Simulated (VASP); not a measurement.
Computed with PBE GGA, VASP's PBE PAW potentials (set 64) (plane waves; VASP 6.6.1).

Input for VASP

KPOINTS:
```
Automatic mesh
0
Gamma
15 15 15
0 0 0
```

**POSCAR**
```
Cu
1
    0.0000000000     1.8381350000     1.8061460000
    1.8182140000     0.0000000000     1.8061460000
    1.8182140000     1.8381350000     0.0000000000
Cu
1
Direct
  0.0000000000   0.0000000000   0.0000000000
```

### INCAR
```
# general
SYSTEM  = Cu
PREC    = Accurate
ENCUT   = 400   # plane-wave cut-off (eV)
LREAL   = .False.
LASPH   = .True.   # aspherical one-centre terms

# electronic loop
EDIFF   = 1E-6
NELM    = 100   # most electronic steps
ALGO    = Normal
IMIX    = 1
AMIX    = 0.6
BMIX    = 0.0001
LMAXMIX = 4   # l cut-off of mixed one-centre charges

# smearing
ISMEAR  = 1   # Methfessel-Paxton
SIGMA   = 0.1   # width (eV)

# functional
GGA     = PE

# ions
ISIF    = 2   # forces and stress, cell fixed

# output
LWAVE   = .False.
LCHARG  = .False.
```

POTCAR, in this order: Cu (PBE.64 set). Program: vasp_std.

What VASP printed:

File OUTCAR:
```
 ion  position               nearest neighbor table
   1  0.000  0.000  0.000-
  LATTYP: Found a face centered orthorhombic cell.
 ALAT       =     3.6122920000
 B/A-ratio  =     1.0066816304
 C/A-ratio  =     1.0177111928
 Subroutine PRICEL returns:
 Original cell was already a primitive cell.
 Subroutine GETGRP returns: Found  8 space group operations
The static configuration has the point symmetry D_2h.
The dynamic configuration has the point symmetry D_2h.
 Subroutine INISYM returns: Found  8 space group operations
 Subroutine IBZKPT returns following result:
 Found    512 irreducible k-points:

 Following reciprocal coordinates:
            Coordinates               Weight
  0.000000  0.000000  0.000000      1.000000
  0.066667  0.000000  0.000000      8.000000
  0.133333 -0.000000  0.000000      8.000000
  0.200000  0.000000  0.000000      8.000000
  0.266667 -0.000000  0.000000      8.000000
  0.333333 -0.000000  0.000000      8.000000
  0.400000  0.000000  0.000000      8.000000
  0.466667 -0.000000 -0.000000      8.000000
...
```

### OSZICAR
```
       N       E                     dE             d eps       ncg     rms          rms(c)
DAV:   1     0.308386212563E+02    0.30839E+02   -0.48918E+03  9529   0.168E+03
DAV:   2    -0.427621662714E+01   -0.35115E+02   -0.33358E+02  9258   0.180E+02
DAV:   3    -0.462015405446E+01   -0.34394E+00   -0.34287E+00 10708   0.258E+01
DAV:   4    -0.462252252243E+01   -0.23685E-02   -0.23683E-02 10845   0.190E+00
DAV:   5    -0.462255052675E+01   -0.28004E-04   -0.28004E-04 10659   0.166E-01    0.764E+00
DAV:   6    -0.589541963154E+01   -0.12729E+01   -0.42267E+01  9675   0.153E+02    0.959E+00
DAV:   7    -0.746754001294E+01   -0.15721E+01   -0.74604E+01  9646   0.181E+02    0.149E+01
DAV:   8    -0.123719889313E+02   -0.49044E+01   -0.17699E+02  9463   0.334E+02    0.176E+01
DAV:   9    -0.129476636129E+02   -0.57567E+00   -0.20194E+02  9619   0.253E+02    0.229E+01
DAV:  10    -0.225485731352E+02   -0.96009E+01   -0.40124E+02  9358   0.536E+02    0.241E+01
DAV:  11    -0.166572025560E+02    0.58914E+01   -0.31598E+02  9629   0.283E+02    0.268E+01
DAV:  12    -0.286601996134E+02   -0.12003E+02   -0.54030E+02  9321   0.640E+02    0.269E+01
DAV:  13    -0.177368191064E+02    0.10923E+02   -0.36221E+02  9606   0.290E+02    0.277E+01
DAV:  14    -0.303462924235E+02   -0.12609E+02   -0.57967E+02  9317   0.668E+02    0.277E+01
DAV:  15    -0.179530640700E+02    0.12393E+02   -0.37367E+02  9608   0.292E+02    0.279E+01
DAV:  16    -0.306889852109E+02   -0.12736E+02   -0.58791E+02  9318   0.673E+02    0.279E+01
DAV:  17    -0.179958147339E+02    0.12693E+02   -0.37609E+02  9609   0.292E+02    0.279E+01
DAV:  18    -0.307565199930E+02   -0.12761E+02   -0.58966E+02  9320   0.675E+02    0.279E+01
DAV:  19    -0.180051744550E+02    0.12751E+02   -0.37664E+02  9611   0.292E+02    0.279E+01
DAV:  20    -0.307737229558E+02   -0.12769E+02   -0.59016E+02  9320   0.675E+02    0.279E+01
DAV:  21    -0.180086184160E+02    0.12765E+02   -0.37684E+02  9606   0.292E+02    0.279E+01
DAV:  22    -0.307790494640E+02   -0.12770E+02   -0.59035E+02  9321   0.675E+02    0.279E+01
DAV:  23    -0.180094391678E+02    0.12770E+02   -0.37692E+02  9606   0.292E+02    0.279E+01
DAV:  24    -0.307813772688E+02   -0.12772E+02   -0.59042E+02  9321   0.675E+02    0.279E+01
DAV:  25    -0.180094473917E+02    0.12772E+02   -0.37695E+02  9609   0.292E+02    0.279E+01
DAV:  26    -0.307813621110E+02   -0.12772E+02   -0.59049E+02  9321   0.675E+02    0.279E+01
DAV:  27    -0.180099709397E+02    0.12771E+02   -0.37698E+02  9608   0.292E+02    0.279E+01
DAV:  28    -0.307835708178E+02   -0.12774E+02   -0.59055E+02  9321   0.675E+02    0.279E+01
DAV:  29    -0.180102147636E+02    0.12773E+02   -0.37701E+02  9611   0.292E+02    0.279E+01
DAV:  30    -0.307843443140E+02   -0.12774E+02   -0.59058E+02  9322   0.675E+02    0.279E+01
DAV:  31    -0.180100162273E+02    0.12774E+02   -0.37703E+02  9609   0.292E+02    0.279E+01
DAV:  32    -0.307846977113E+02   -0.12775E+02   -0.59061E+02  9322   0.675E+02    0.279E+01
DAV:  33    -0.180103095693E+02    0.12774E+02   -0.37704E+02  9610   0.292E+02    0.279E+01
DAV:  34    -0.307844613269E+02   -0.12774E+02   -0.59059E+02  9321   0.675E+02    0.279E+01
DAV:  35    -0.180095121230E+02    0.12775E+02   -0.37703E+02  9606   0.292E+02    0.279E+01
DAV:  36    -0.307832614843E+02   -0.12774E+02   -0.59061E+02  9321   0.675E+02    0.279E+01
DAV:  37    -0.388622368523E+03   -0.35784E+03   -0.40829E+03  9621   0.292E+02    0.280E+01
DAV:  38    -0.309074042055E+02    0.35771E+03   -0.60646E+02  9318   0.677E+02    0.280E+01
DAV:  39    -0.113954690653E+06   -0.11392E+06   -0.11397E+06  9635   0.292E+02    0.284E+01
```

### stdout
```
...
 WARNING: Sub-Space-Matrix is not hermitian in DAV            5
  -1.82176609270954
 WARNING: Sub-Space-Matrix is not hermitian in DAV            6
 -4.411617346385785E-002
 WARNING: Sub-Space-Matrix is not hermitian in DAV            7
 -0.197527750635968
 WARNING: Sub-Space-Matrix is not hermitian in DAV            8
  -13.6276951214893
 WARNING: Sub-Space-Matrix is not hermitian in DAV            9
   49.1875110145137
 WARNING: Sub-Space-Matrix is not hermitian in DAV           10
   40.0023301397939
 WARNING: Sub-Space-Matrix is not hermitian in DAV           11
  -35.4188401982112
 WARNING: Sub-Space-Matrix is not hermitian in DAV           12
  -6.60476711116834
 WARNING: Sub-Space-Matrix is not hermitian in DAV           13
   6.55722450521838
 WARNING: Sub-Space-Matrix is not hermitian in DAV           14
  -2.08747352824635
 WARNING: Sub-Space-Matrix is not hermitian in DAV           15
  -17.0989114605699
 WARNING: Sub-Space-Matrix is not hermitian in DAV           16
  -4.09777483006302

 -----------------------------------------------------------------------------
|                                                                             |
|     EEEEEEE  RRRRRR   RRRRRR   OOOOOOO  RRRRRR      ###     ###     ###     |
|     E        R     R  R     R  O     O  R     R     ###     ###     ###     |
|     E        R     R  R     R  O     O  R     R     ###     ###     ###     |
|     EEEEE    RRRRRR   RRRRRR   O     O  RRRRRR       #       #       #      |
|     E        R   R    R   R    O     O  R   R                               |
|     E        R    R   R    R   O     O  R    R      ###     ###     ###     |
|     EEEEEEE  R     R  R     R  OOOOOOO  R     R     ###     ###     ###     |
|                                                                             |
|     EDDAV: Call to ZHEGV failed. Returncode = 16 2 16                       |
|                                                                             |
|       ---->  I REFUSE TO CONTINUE WITH THIS SICK JOB ... BYE!!! <----       |
|                                                                             |
 -----------------------------------------------------------------------------
```

VASP stops with an error: EDDAV: Call to ZHEGV failed. Returncode = 16 2 16 ----> I REFUSE TO CONTINUE WITH THIS SICK JOB ... BYE!!! <----

The compound is Cu in the fcc structure. The cell was not relaxed at this level, and it is slightly strained from cubic to face-centred orthorhombic. The run is one of a series of settings (AMIX = 0.6, BMIX = 0.0001, IMIX = 1 against the base run), some of them coarse on purpose.
